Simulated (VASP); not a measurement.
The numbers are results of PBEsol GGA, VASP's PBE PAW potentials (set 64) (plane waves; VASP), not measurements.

Input for VASP

### KPOINTS
```
Automatic mesh
0
G
12 12 1
```

### POSCAR
```
HfS2 monolayer
1.0
  3.5885564518   0.0000000000   0.0000000000
 -1.7942782259   3.1077808419   0.0000000000
  0.0000000000   0.0000000000  19.1092595455
S Hf
2 1
Direct
  0.6666670000   0.3333330000   0.4227210000
  0.3333330000   0.6666670000   0.5772790000
  0.0000000000   0.0000000000   0.5000000000
```

### INCAR
```
SYSTEM = HfS2 monolayer
PREC = Normal
ENCUT = 400
EDIFF = 1E-5
NELM = 100
ALGO = Normal
LREAL = .FALSE.
LASPH = .TRUE.
ISMEAR = 0
SIGMA = 0.05
GGA = PS
LMAXMIX = 6
LWAVE = .TRUE.
LCHARG = .FALSE.
NELMIN = 4
IBRION = 2
ISIF = 4
NSW = 50
EDIFFG = -0.03
```

POTCAR, in this order: S Hf_pv (PBE.64 set). Program: vasp_std.

The resulting files:

OUTCAR:
```
 ion  position               nearest neighbor table
   1  0.667  0.333  0.423-   3 2.54   3 2.54   3 2.54
   2  0.333  0.667  0.577-   3 2.54   3 2.54   3 2.54
   3  0.000  0.000  0.500-   1 2.54   2 2.54   2 2.54   1 2.54   1 2.54   2 2.54
  LATTYP: Found a hexagonal cell.
 ALAT       =     3.5885564518
 C/A-ratio  =     5.3250547406
 Subroutine PRICEL returns:
 Original cell was already a primitive cell.
 Subroutine GETGRP returns: Found 12 space group operations
The static configuration has the point symmetry D_3d.
The dynamic configuration has the point symmetry D_3d.
 Subroutine INISYM returns: Found 12 space group operations
 Subroutine IBZKPT returns following result:
 Found     19 irreducible k-points:

 Following reciprocal coordinates:
            Coordinates               Weight
  0.000000  0.000000  0.000000      1.000000
  0.083333 -0.000000  0.000000      6.000000
  0.166667 -0.000000  0.000000      6.000000
  0.250000  0.000000  0.000000      6.000000
  0.333333  0.000000  0.000000      6.000000
  0.416667  0.000000  0.000000      6.000000
  0.500000  0.000000  0.000000      3.000000
  0.083333  0.083333  0.000000      6.000000
  0.166667  0.083333  0.000000     12.000000
  0.250000  0.083333  0.000000     12.000000
  0.333333  0.083333  0.000000     12.000000
  0.416667  0.083333  0.000000     12.000000
  0.166667  0.166667  0.000000      6.000000
  0.250000  0.166667  0.000000     12.000000
  0.333333  0.166667  0.000000     12.000000
  0.416667  0.166667  0.000000      6.000000
  0.250000  0.250000  0.000000      6.000000
  0.333333  0.250000  0.000000     12.000000
  0.333333  0.333333  0.000000      2.000000
   k-points           NKPTS =     19   k-points in BZ     NKDIM =     19   number of bands    NBANDS=     15
   number of dos      NEDOS =    301   number of ions     NIONS =      3
   total plane-waves  NPLWV =  31104
   dimension x,y,z NGX =    18 NGY =   18 NGZ =   96
   dimension x,y,z NGXF=    36 NGYF=   36 NGZF=  192
   ions per type =               2   1
   PREC   = normal    normal or accurate (medium, high low for compatibility)
   ISTART =      0    job   : 0-new  1-cont  2-samecut
   ICHARG =      2    charge: 1-file 2-atom 10-const
   ISPIN  =      1    spin polarized calculation?
   LNONCOLLINEAR =      F non collinear calculations
   LSORBIT =      F    spin-orbit coupling
   INIWAV =      1    electr: 0-lowe 1-rand  2-diag
   ENCUT  =  400.0 eV  29.40 Ry    5.42 a.u.   5.85  5.85 31.16*2*pi/ulx,y,z
   NELM   =    100;   NELMIN=  4; NELMDL= -5     # of ELM steps
   EDIFF  = 0.1E-04   stopping-criterion for ELM
   LREAL  =      F    real-space projection
   NLSPLINE    = F    spline interpolate recip. space projectors
   LMAXMIX     =    6 max onsite mixed and CHGCAR
   VOSKOWN=      0    Vosko Wilk Nusair interpolation
   EDIFFG = -.3E-01   stopping-criterion for IOM
   NSW    =     50    number of steps for IOM
   NBLOCK =      1;   KBLOCK =     50    inner block; outer block
   IBRION =      2    ionic relax: 0-MD 1-quasi-New 2-CG
   NFREE  =      1    steps in history (QN), initial steepest desc. (CG)
   ISIF   =      4    stress and relaxation
   ISYM   =      2    0-nonsym 1-usesym 2-fastsym
   TEIN   =    0.0    initial temperature
   TEBEG  =    0.0;   TEEND  =   0.0 temperature during run
   SMASS  =  -3.00    Nose mass-parameter (am)
   PSTRESS=    0.0 pullay stress
   NELECT =      22.0000    total number of electrons
   EFERMI =   0.00;   METHOD = LEGACY
   ISMEAR =     0;   SIGMA  =   0.05  broadening in eV -4-tet -1-fermi 0-gaus
   IALGO  =     38    algorithm
   LDIAG  =      T    sub-space diagonalisation (order eigenvalues)
   IMIX   =      4    mixing-type and parameters
     AMIX     =   0.40;   BMIX     =  1.00
...
```

**OSZICAR**
```
       N       E                     dE             d eps       ncg     rms          rms(c)
DAV:   1     0.928714195919E+02    0.92871E+02   -0.90761E+03   722   0.906E+02
DAV:   2    -0.153389661914E+02   -0.10821E+03   -0.10676E+03   761   0.185E+02
DAV:   3    -0.255338544528E+02   -0.10195E+02   -0.10168E+02   794   0.575E+01
DAV:   4    -0.256933682322E+02   -0.15951E+00   -0.15914E+00   789   0.864E+00
DAV:   5    -0.256985099966E+02   -0.51418E-02   -0.51408E-02   824   0.143E+00    0.513E+01
DAV:   6    -0.241538588954E+02    0.15447E+01   -0.50253E+00   731   0.113E+01    0.377E+01
DAV:   7    -0.241282674166E+02    0.25591E-01   -0.22431E+00   745   0.944E+00    0.868E+00
DAV:   8    -0.240195385108E+02    0.10873E+00   -0.47512E-01   682   0.450E+00    0.254E+00
DAV:   9    -0.240178733569E+02    0.16652E-02   -0.52994E-02   850   0.143E+00    0.620E-01
DAV:  10    -0.240175525093E+02    0.32085E-03   -0.41010E-03   773   0.373E-01    0.250E-01
DAV:  11    -0.240172429899E+02    0.30952E-03   -0.10160E-03   803   0.174E-01    0.300E-01
DAV:  12    -0.240172899513E+02   -0.46961E-04   -0.17965E-04   745   0.765E-02    0.103E-01
DAV:  13    -0.240174672306E+02   -0.17728E-03   -0.19462E-04   724   0.731E-02    0.709E-02
DAV:  14    -0.240175980369E+02   -0.13081E-03   -0.84842E-05   738   0.419E-02    0.371E-02
DAV:  15    -0.240177082142E+02   -0.11018E-03   -0.10443E-05   581   0.159E-02    0.212E-02
DAV:  16    -0.240177376355E+02   -0.29421E-04   -0.31567E-06   607   0.683E-03    0.116E-02
DAV:  17    -0.240177708342E+02   -0.33199E-04   -0.50402E-06   586   0.852E-03    0.824E-03
DAV:  18    -0.240177875133E+02   -0.16679E-04   -0.55897E-07   523   0.376E-03    0.781E-03
DAV:  19    -0.240178141822E+02   -0.26669E-04   -0.17365E-06   544   0.438E-03    0.227E-03
DAV:  20    -0.240178207231E+02   -0.65409E-05   -0.26955E-07   495   0.226E-03
   1 F= -.24017821E+02 E0= -.24017821E+02  d E =-.240178E+02
       N       E                     dE             d eps       ncg     rms          rms(c)
DAV:   1    -0.240306058755E+02   -0.12792E-01   -0.80859E-01   570   0.600E+00    0.757E-01
DAV:   2    -0.240295425088E+02    0.10634E-02   -0.48293E-02   794   0.134E+00    0.630E-01
DAV:   3    -0.240289665702E+02    0.57594E-03   -0.11725E-03   752   0.242E-01    0.499E-01
DAV:   4    -0.240282004829E+02    0.76609E-03   -0.79024E-04   780   0.166E-01    0.146E-01
DAV:   5    -0.240281221607E+02    0.78322E-04   -0.16363E-04   934   0.765E-02    0.692E-02
DAV:   6    -0.240282666597E+02   -0.14450E-03   -0.37855E-05   676   0.369E-02    0.322E-02
DAV:   7    -0.240282798141E+02   -0.13154E-04   -0.68500E-06   523   0.151E-02    0.796E-03
DAV:   8    -0.240283635794E+02   -0.83765E-04   -0.19882E-05   645   0.197E-02    0.101E-02
DAV:   9    -0.240284038255E+02   -0.40246E-04   -0.53112E-06   628   0.102E-02    0.690E-03
DAV:  10    -0.240284346368E+02   -0.30811E-04   -0.50577E-06   607   0.819E-03    0.502E-03
DAV:  11    -0.240284441065E+02   -0.94698E-05   -0.21449E-06   607   0.532E-03
   2 F= -.24028444E+02 E0= -.24028444E+02  d E =-.106234E-01
       N       E                     dE             d eps       ncg     rms          rms(c)
DAV:   1    -0.240292139380E+02   -0.77930E-03   -0.69657E-02   577   0.177E+00    0.212E-01
DAV:   2    -0.240291086277E+02    0.10531E-03   -0.42574E-03   766   0.394E-01    0.182E-01
DAV:   3    -0.240290555620E+02    0.53066E-04   -0.10622E-04   780   0.729E-02    0.146E-01
DAV:   4    -0.240289797035E+02    0.75858E-04   -0.63231E-05   780   0.466E-02    0.484E-02
DAV:   5    -0.240289648249E+02    0.14879E-04   -0.16032E-05   593   0.255E-02    0.209E-02
DAV:   6    -0.240289822856E+02   -0.17461E-04   -0.30512E-06   530   0.120E-02    0.561E-03
DAV:   7    -0.240289908240E+02   -0.85384E-05   -0.14256E-06   509   0.679E-03
   3 F= -.24028991E+02 E0= -.24028991E+02  d E =-.111701E-01
       N       E                     dE             d eps       ncg     rms          rms(c)
DAV:   1    -0.240298412595E+02   -0.85897E-03   -0.38692E-02   570   0.128E+00    0.250E-01
DAV:   2    -0.240294825290E+02    0.35873E-03   -0.20939E-03   675   0.319E-01    0.128E-01
DAV:   3    -0.240293998876E+02    0.82641E-04   -0.20501E-04   807   0.820E-02    0.471E-02
DAV:   4    -0.240293730392E+02    0.26848E-04   -0.32749E-05   793   0.334E-02    0.281E-02
DAV:   5    -0.240293530309E+02    0.20008E-04   -0.19616E-05   637   0.255E-02    0.103E-02
DAV:   6    -0.240293508755E+02    0.21554E-05   -0.24937E-06   474   0.108E-02
   4 F= -.24029351E+02 E0= -.24029351E+02  d E =-.360051E-03
       N       E                     dE             d eps       ncg     rms          rms(c)
DAV:   1    -0.240342624757E+02   -0.49094E-02   -0.34551E-01   570   0.382E+00    0.749E-01
DAV:   2    -0.240307783669E+02    0.34841E-02   -0.18892E-02   577   0.953E-01    0.397E-01
DAV:   3    -0.240300325123E+02    0.74585E-03   -0.19008E-03   807   0.248E-01    0.145E-01
DAV:   4    -0.240297967523E+02    0.23576E-03   -0.29768E-04   788   0.100E-01    0.871E-02
DAV:   5    -0.240296319888E+02    0.16476E-03   -0.21716E-04   780   0.807E-02    0.349E-02
DAV:   6    -0.240296145867E+02    0.17402E-04   -0.18215E-05   658   0.275E-02    0.150E-02
DAV:   7    -0.240296176761E+02   -0.30894E-05   -0.14958E-05   579   0.189E-02
   5 F= -.24029618E+02 E0= -.24029618E+02  d E =-.626852E-03
```

OUTCAR:
```
------------------------ aborting loop because EDIFF is reached ----------------------------------------
  FORCE on cell =-STRESS in cart. coord.  units (eV):
  Direction    XX          YY          ZZ          XY          YZ          ZX
  --------------------------------------------------------------------------------------
  Total        0.0186751      0.0186751      0.0351703      0.0000000      0.0000000      0.0000000
  in kB        0.1403975      0.1403975      0.2644069      0.0000000      0.0000000      0.0000000
  external PRESSURE =       0.1817340 kB  Pullay stress =       0.0000000 kB
  volume of cell :      213.12
      direct lattice vectors                 reciprocal lattice vectors
     3.590697874 -0.000000000  0.000000000     0.278497394  0.160790555 -0.000000000
    -1.795348937  3.109635381 -0.000000000     0.000000000  0.321581111 -0.000000000
     0.000000000  0.000000000 19.086473486    -0.000000000  0.000000000  0.052393125
  FREE ENERGIE OF THE ION-ELECTRON SYSTEM (eV)
  ---------------------------------------------------
  free  energy   TOTEN  =       -24.0296176761 eV

  energy  without entropy=      -24.0296176761  energy(sigma->0) =      -24.02961768

 reached required accuracy - stopping structural energy minimisation
```
(Selected blocks of OUTCAR.)

**CONTCAR**
```
HfS2 monolayer
   1.00000000000000
     3.5906978736046877   -0.0000000000000000    0.0000000000000000
    -1.7953489368023439    3.1096353806446637   -0.0000000000000000
     0.0000000000000000    0.0000000000000000   19.0864734857598499
  S               Hf
     2     1
Direct
     0.6666669999999968    0.3333330000000032    0.4243459842357187
     0.3333330000000032    0.6666669999999968    0.5756540157642813
     0.0000000000000000    0.0000000000000000    0.5000000000000000
```

The cell is a sheet with vacuum, built from HfS2 (1T layered).
